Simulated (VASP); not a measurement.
VASP runs on LaCu5 (space group P6/mmm) share one base input (PBEsol GGA, plane waves, VASP's PBE PAW potentials (set 64)) and change the settings named in each case.

KPOINTS:
```
Automatic mesh
0
Gamma
6 6 7
0 0 0
```

POSCAR:
```
LaCu5
1
    5.1423070000     0.0000000000     0.0000000000
   -2.5711530000     4.4533690000     0.0000000000
    0.0000000000     0.0000000000     4.0845790000
La Cu
1 5
Direct
  0.0000000000   0.0000000000   0.0000000000
  0.0000000000   0.5000000000   0.5000000000
  0.5000000000   0.0000000000   0.5000000000
  0.5000000000   0.5000000000   0.5000000000
  0.3333330000   0.6666670000   0.0000000000
  0.6666670000   0.3333330000   0.0000000000
```

### INCAR
```
! general
SYSTEM =LaCu5
PREC   =Accurate
ENCUT  =300   ! plane-wave cut-off (eV)
LREAL  =.FALSE.
LASPH  =.TRUE.   ! aspherical one-centre terms

! electronic loop
EDIFF  =1E-6   ! SCF stop (eV)
NELM   =100   ! most electronic steps
ALGO   =Normal   ! blocked Davidson
LMAXMIX=6

! smearing
ISMEAR =-1
SIGMA  =0.1   ! width (eV)

! functional
GGA    =PS

! ions
ISIF   =2   ! forces and stress, cell fixed

! output
LWAVE  =.FALSE.
LCHARG =.FALSE.
```

POTCAR, in this order: La Cu (PBE.64 set). Program: vasp_std.

```json
[
 {"change": "base run", "E (eV/atom)": "-4.6111", "P (GPa)": "-4.58", "−TS (eV)": "-0.1234"},
 {"change": "GGA removed, POTCAR La Cu (LDA.64 set)", "E (eV/atom)": "-4.9566", "P (GPa)": "-8.78", "−TS (eV)": "-0.1232"},
 {"change": "GGA_COMPAT = .FALSE., LNONCOLLINEAR = .TRUE., LSORBIT = .TRUE., MAGMOM = 0.0 0.0 0.0 0.0 0.0 0.0 0.0 0.0 0.0 0.0 0.0 0.0 0.0 0.0 0.0 0.0 0.0 0.0, program vasp_ncl", "E (eV/atom)": "-4.6667", "P (GPa)": "-4.73", "−TS (eV)": "-0.1229"},
 {"change": "KPOINTS 1×1×1 Γ-centred mesh", "E (eV/atom)": "-3.8618", "P (GPa)": "1.37", "−TS (eV)": "-0.2458"}
]
```
 Energies of different potentials or functionals have different zeros. At this cut-off the stress carries a Pulay error, which pulls relaxed volumes low.

The structure comes from a computed database's LaCu5 entry (P6/mmm); how it stands against other phases isn't given here. The entry's cell was scaled before these runs and not relaxed at this level, so the pressures belong to the cell printed above. The single k-point is far too coarse for this metal, and that row shows the mesh error.
